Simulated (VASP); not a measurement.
OSZICAR of a VASP run on ZnO:

OSZICAR:
```
       N       E                     dE             d eps       ncg     rms          rms(c)
DAV:   1    -0.103881255771E+03   -0.10388E+03   -0.16270E-05  3044   0.832E-02    0.716E-03
DAV:   2    -0.103881254965E+03    0.80559E-06   -0.98685E-06  2827   0.502E-02    0.290E-03
DAV:   3    -0.103881254987E+03   -0.22359E-07   -0.29907E-06  1891   0.101E-02    0.245E-03
DAV:   4    -0.103881254947E+03    0.40549E-07   -0.94270E-07  1466   0.933E-03
   1 F= -.10388125E+03 E0= -.10388125E+03  d E =-.288511E-17
```

Question: Which electronic solver shows in the log?

Answer: It is blocked Davidson (ALGO = Normal, or the opening steps of other solvers). The INCAR had ALGO = Normal.

Question: Can the final energy be trusted as converged?

Answer: The run converged. It stopped with EDIFF = 1E-6, NELM = 100 (PBE GGA, plane waves, VASP's PBE PAW potentials (set 64)).

The cell is a thin slab with vacuum, built from ZnO (wurtzite): (110) face.
